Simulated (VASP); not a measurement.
# AgCl in VASP: single point with PBE

Aim: the single point of AgCl with PBE.

Everything below comes from runs of VASP 6.6.1. Logs are shortened: lines on timing, memory, paths and dates and some standing lists are left out, and cuts for length are marked.

## 1. The cell of the first run

The cell holds a slab with vacuum, 10 atoms: a = 3.924 Å, b = 3.924 Å, c = 29.100 Å, α = 90.00°, β = 90.00°, γ = 90.00°.

## 2. Single point, PBE

Contents of INCAR:

```
PREC = Accurate
ENCUT = 520
EDIFF = 1E-6
ISMEAR = 0
SIGMA = 0.01
LREAL = False
LASPH = True
NELM = 80
ALGO = Normal
ISIF = 2
LWAVE = False
LCHARG = False
LDIPOL = True
IDIPOL = 3
DIPOL = 0.5 0.5 0.500
GGA = PE
EFIELD = -0.1
NBANDS = 56
```

Contents of KPOINTS:

```
regular mesh
0
Gamma
  8 8 1
```

Contents of POSCAR:

```
AgCl
1.0
    3.9244426400      0.0000000000      0.0000000000
    0.0000000000      3.9244426400      0.0000000000
    0.0000000000      0.0000000000     29.1000000000
Ag Cl
5 5
Direct
    0.5000000000      0.5000000000      0.3070302311
    0.0000000000      0.0000000000      0.4003773655
    0.5000000000      0.5000000000      0.5000000000
    0.0000000000      0.0000000000      0.5996226327
    0.5000000000      0.5000000000      0.6929697684
    0.0000000000      0.0000000000      0.3018735557
    0.5000000000      0.5000000000      0.4026891378
    0.0000000000      0.0000000000      0.4999999996
    0.5000000000      0.5000000000      0.5973108634
    0.0000000000      0.0000000000      0.6981264458
```

Potentials or basis: VASP PAW PBE potentials, release 64 (Ag, Cl).

On the command line:

```
cat potpaw_PBE.64/Ag/POTCAR potpaw_PBE.64/Cl/POTCAR > POTCAR
mpirun -np 1 vasp_std > vasp.out
```

OUTCAR:

```text
PREC = Accurate
   ENCUT = 520
   EDIFF = 1E-6
   ISMEAR = 0
   LREAL = False
   LASPH = True
   NELM = 80
   ISIF = 2
   GGA = PE

 ion  position               nearest neighbor table
   1  0.500  0.500  0.307-   6 2.78   6 2.78   6 2.78   6 2.78   7 2.78
   2  0.000  0.000  0.400-   7 2.78   7 2.78   7 2.78   7 2.78   6 2.87   8 2.90
   3  0.500  0.500  0.500-   8 2.78   8 2.78   8 2.78   8 2.78   7 2.83   9 2.83
   4  0.000  0.000  0.600-   9 2.78   9 2.78   9 2.78   9 2.78  10 2.87   8 2.90
   5  0.500  0.500  0.693-  10 2.78  10 2.78  10 2.78  10 2.78   9 2.78
   6  0.000  0.000  0.302-   1 2.78   1 2.78   1 2.78   1 2.78   2 2.87
   7  0.500  0.500  0.403-   2 2.78   2 2.78   2 2.78   2 2.78   1 2.78   3 2.83
   8  0.000  0.000  0.500-   3 2.78   3 2.78   3 2.78   3 2.78   4 2.90   2 2.90
   9  0.500  0.500  0.597-   4 2.78   4 2.78   4 2.78   4 2.78   5 2.78   3 2.83
  10  0.000  0.000  0.698-   5 2.78   5 2.78   5 2.78   5 2.78   4 2.87

  LATTYP: Found a simple tetragonal cell.
 ALAT       =     3.9244426400
 C/A-ratio  =     7.4150656971

  Lattice vectors:

 A1 = (   3.9244426400,   0.0000000000,   0.0000000000)
 A2 = (   0.0000000000,   3.9244426400,   0.0000000000)
 A3 = (   0.0000000000,   0.0000000000,  29.1000000000)

Analysis of symmetry for initial positions (statically):
=====================================================================
 Subroutine PRICEL returns:
 Original cell was already a primitive cell.

 Routine SETGRP: Setting up the symmetry group for a
 simple tetragonal supercell.

 Subroutine GETGRP returns: Found 16 space group operations
 (whereof 16 operations were pure point group operations)
 out of a pool of 16 trial point group operations.

The static configuration has the point symmetry D_4h.

Analysis of symmetry for dynamics (positions and initial velocities):
=====================================================================
 An external electric field (EFIELD) may reduce the allowed symmetry operations
 Subroutine PRICEL returns:
 Original cell was already a primitive cell.

 Routine SETGRP: Setting up the symmetry group for a
 simple tetragonal supercell.

 Subroutine GETGRP returns: Found  8 space group operations
 (whereof  8 operations were pure point group operations)
 out of a pool of 16 trial point group operations.

The dynamic configuration has the point symmetry C_4v.

 Subroutine INISYM returns: Found  8 space group operations
 (whereof  8 operations are pure point group operations),
 and found     1 'primitive' translations

----------------------------------------------------------------------------------------

                                     Primitive cell

  volume of cell :     448.1764

  direct lattice vectors                    reciprocal lattice vectors
     3.924442640  0.000000000  0.000000000     0.254813254  0.000000000  0.000000000
     0.000000000  3.924442640  0.000000000     0.000000000  0.254813254  0.000000000
     0.000000000  0.000000000 29.100000000     0.000000000  0.000000000  0.034364261

  length of vectors
     3.924442640  3.924442640 29.100000000     0.254813254  0.254813254  0.034364261

  position of ions in fractional coordinates (direct lattice)
     0.500000000  0.500000000  0.307030231
     0.000000000  0.000000000  0.400377365
     0.500000000  0.500000000  0.500000000
     0.000000000  0.000000000  0.599622633
     0.500000000  0.500000000  0.692969768
     0.000000000  0.000000000  0.301873556
     0.500000000  0.500000000  0.402689138
     0.000000000  0.000000000  0.500000000
     0.500000000  0.500000000  0.597310863
     0.000000000  0.000000000  0.698126446

  ion indices of the primitive-cell ions
   primitive index   ion index
                 1           1
                 2           2
                 3           3
                 4           4
                 5           5
                 6           6
                 7           7
                 8           8
                 9           9
                10          10

----------------------------------------------------------------------------------------

 KPOINTS: regular mesh

Automatic generation of k-mesh.
 Grid dimensions read from file:
 generate k-points for:    8    8    1

 Generating k-lattice:

  Cartesian coordinates                     Fractional coordinates (reciprocal lattice)
     0.031851657  0.000000000  0.000000000     0.125000000  0.000000000  0.000000000
     0.000000000  0.031851657  0.000000000     0.000000000  0.125000000  0.000000000
     0.000000000  0.000000000  0.034364261     0.000000000  0.000000000  1.000000000

  Length of vectors
     0.031851657  0.031851657  0.034364261

  Shift w.r.t. Gamma in fractional coordinates (k-lattice)
     0.000000000  0.000000000  0.000000000

 Subroutine IBZKPT returns following result:
 ===========================================

 Found     15 irreducible k-points:

 Following reciprocal coordinates:
            Coordinates               Weight
  0.000000  0.000000  0.000000      1.000000
  0.125000  0.000000  0.000000      4.000000
  0.250000  0.000000  0.000000      4.000000
  0.375000  0.000000  0.000000      4.000000
  0.500000  0.000000  0.000000      2.000000
  0.125000  0.125000  0.000000      4.000000
  0.250000  0.125000  0.000000      8.000000
  0.375000  0.125000  0.000000      8.000000
  0.500000  0.125000  0.000000      4.000000
  0.250000  0.250000  0.000000      4.000000
  0.375000  0.250000  0.000000      8.000000
  0.500000  0.250000  0.000000      4.000000
  0.375000  0.375000  0.000000      4.000000
  0.500000  0.375000  0.000000      4.000000
  0.500000  0.500000  0.000000      1.000000
   k-points           NKPTS =     15   k-points in BZ     NKDIM =     15   number of bands    NBANDS=     56
   number of dos      NEDOS =    301   number of ions     NIONS =     10
   total plane-waves  NPLWV = 194400
   dimension x,y,z NGX =    30 NGY =   30 NGZ =  216
   dimension x,y,z NGXF=    60 NGYF=   60 NGZF=  432
   ions per type =               5   5
   NGX,Y,Z   is equivalent  to a cutoff of  12.71, 12.71, 12.34 a.u.
   NGXF,Y,Z  is equivalent  to a cutoff of  25.42, 25.42, 24.68 a.u.
 SYSTEM =  unknown system
   PREC   = accura    normal or accurate (medium, high low for compatibility)
   ISTART =      0    job   : 0-new  1-cont  2-samecut
   ICHARG =      2    charge: 1-file 2-atom 10-const
   ISPIN  =      1    spin polarized calculation?
   LNONCOLLINEAR =      F non collinear calculations
   LSORBIT =      F    spin-orbit coupling
   LASPH  =      T    aspherical Exc in radial PAW
   ENCUT  =  520.0 eV  38.22 Ry    6.18 a.u.   7.30  7.30 54.11*2*pi/ulx,y,z
   NELM   =     80;   NELMIN=  2; NELMDL= -5     # of ELM steps
   EDIFF  = 0.1E-05   stopping-criterion for ELM
   LREAL  =      F    real-space projection
   EDIFFG = 0.1E-04   stopping-criterion for IOM
   NSW    =      0    number of steps for IOM
   IBRION =     -1    ionic relax: 0-MD 1-quasi-New 2-CG
   NFREE  =      0    steps in history (QN), initial steepest desc. (CG)
   ISIF   =      2    stress and relaxation
   ISYM   =      2    0-nonsym 1-usesym 2-fastsym
   POTIM  = 0.5000    time-step for ionic-motion
   TEBEG  =    0.0;   TEEND  =   0.0 temperature during run
   PSTRESS=    0.0 pullay stress
   NELECT =      90.0000    total number of electrons
   NUPDOWN=      -1.0000    fix difference up-down
   EMIN   =  10.00;   EMAX   =-10.00  energy-range for DOS
   EFERMI =   0.00;   METHOD = LEGACY
   ISMEAR =     0;   SIGMA  =   0.01  broadening in eV -4-tet -1-fermi 0-gaus
   EFERMI_NEDOS =   21; number of points for ismear=-14 and -15
   IALGO  =     38    algorithm
   IMIX   =      4    mixing-type and parameters
     AMIX     =   0.40;   BMIX     =  1.00
     AMIX_MAG =   1.60;   BMIX_MAG =  1.00
  volume/ion in A,a.u.               =      44.82       302.44
  Fermi-wavevector in a.u.,A,eV,Ry     =   0.958678  1.811638 12.504614  0.919063
  Thomas-Fermi vector in A             =   2.087806
   LORBIT       =      0    0 simple, 1 ext, 2 COOP (PROOUT), +10 PAW based schemes
   GGA     = PE    functional components
   LHFCALC =     F    Hartree Fock is set to
   AEXX    =    0.0000 exact exchange contribution
   IVDW    =     0    specifies the selected vdW correction
   LEPSILON=     F    determine dielectric tensor
   LRPA    =     F    only Hartree local field effects (RPA)
 non-spin polarized calculation
 Gauss-broadening in eV      SIGMA  =   0.01
  energy-cutoff  :      520.00
  volume of cell :      448.18
 maximum number of plane-waves:     12125
 NGX is ok and might be reduce to    30
   NGX = 15   NGY = 15   NGZ =109

 number of electron      90.0000018 magnetization

 dipolmoment           0.000000      0.000000     -0.096219 electrons x Angstroem

 Free energy of the ion-electron system (eV)
  ---------------------------------------------------
  ext. energy  EPLUGINS =         0.00000000
  ---------------------------------------------------
  free energy    TOTEN  =       -26.79922933 eV

  energy without entropy =      -26.79922933  energy(sigma->0) =      -26.79922933

 E-fermi :  -0.9480     XC(G=0):  -5.1905

 val. band max:       -1.0041547284   @ k =   0.5000   0.0000   0.0000
 cond. band min:      -0.0968953617   @ k =   0.0000   0.0000   0.0000
 fundamental gap:      0.9072593667
 Fermi energy:        -0.9480441909

 k-point     1 :       0.0000    0.0000    0.0000
  band No.  band energies     occupation
      1     -16.1177      2.00000
      2     -15.9817      2.00000
      3     -15.8157      2.00000
      4     -15.7253      2.00000
      5     -15.5742      2.00000
      6      -5.3990      2.00000
[... 874 lines left out ...]
     55       6.7487      0.00000
     56       6.9161      0.00000

------------------------ aborting loop because EDIFF is reached ----------------------------------------

 vacuum level on the upper side and lower side of the slab       (xc-potential included)         0.735        -1.016

  FORCE on cell =-STRESS in cart. coord.  units (eV):
  Direction    XX          YY          ZZ          XY          YZ          ZX
  --------------------------------------------------------------------------------------
  -------------------------------------------------------------------------------------
  Total       -1.2607267     -1.2607267     -0.1769657      0.0000000      0.0000000      0.0000000
  in kB       -4.5069482     -4.5069482     -0.6326312      0.0000000      0.0000000      0.0000000
  external PRESSURE =      -3.2155092 kB  Pullay stress =       0.0000000 kB

 VOLUME and BASIS-vectors are now :
 -----------------------------------------------------------------------------
  energy-cutoff  :      520.00
  volume of cell :      448.18
      direct lattice vectors                 reciprocal lattice vectors
     3.924442640  0.000000000  0.000000000     0.254813254  0.000000000  0.000000000
     0.000000000  3.924442640  0.000000000     0.000000000  0.254813254  0.000000000
     0.000000000  0.000000000 29.100000000     0.000000000  0.000000000  0.034364261

 POSITION                                       TOTAL-FORCE (eV/Angst)
 -----------------------------------------------------------------------------------
      1.96222      1.96222      8.93458         0.000000      0.000000      0.030496
      0.00000      0.00000     11.65098         0.000000      0.000000      0.030044
      1.96222      1.96222     14.55000         0.000000      0.000000      0.029335
      0.00000      0.00000     17.44902         0.000000      0.000000      0.031118
      1.96222      1.96222     20.16542         0.000000     -0.000000      0.021748
      0.00000      0.00000      8.78452        -0.000000      0.000000     -0.025216
      1.96222      1.96222     11.71825         0.000000      0.000000     -0.030033
      0.00000      0.00000     14.55000        -0.000000      0.000000     -0.029736
      1.96222      1.96222     17.38175         0.000000     -0.000000     -0.029729
      0.00000      0.00000     20.31548         0.000000      0.000000     -0.028027
 -----------------------------------------------------------------------------------
    total drift:                                0.000000      0.000000      0.000002

  FREE ENERGIE OF THE ION-ELECTRON SYSTEM (eV)
  ---------------------------------------------------
  free  energy   TOTEN  =       -26.7992293320 eV

  energy  without entropy=      -26.7992293320  energy(sigma->0) =      -26.79922933

 vacuum level on the upper side and lower side of the slab         5.186         3.455
```

It took 6.4 min on 1 thread of Intel Xeon 6975P-C (Granite Rapids), shared host; peak memory 0.62 GiB.

What came out:

```
Free energy            : -26.7992 eV
Largest force          : 0.031 eV/Å
Band gap on the k mesh : 0.91 eV (least direct gap 2.28 eV)
```

Forces in eV/Å, atoms in the order of the input:
```
Ag   0.000  0.000  0.030
Ag   0.000  0.000  0.030
Ag   0.000  0.000  0.029
Ag   0.000  0.000  0.031
Ag   0.000  0.000  0.022
Cl   0.000  0.000 -0.025
Cl   0.000  0.000 -0.030
Cl   0.000  0.000 -0.030
Cl   0.000  0.000 -0.030
Cl   0.000  0.000 -0.028
```

Levels at points of the mesh, in eV from the valence-band top:
```tsv
k point	band 43	band 44	band 45	band 46	band 47	band 48
(0.00, 0.00, 0.00)	-1.76	-1.50	-1.37	0.91	1.43	2.18
(0.50, 0.00, 0.00)	-0.07	-0.03	0.00	4.22	4.38	4.58
(0.50, 0.50, 0.00)	-1.65	-1.42	-1.37	2.21	2.53	2.56
```
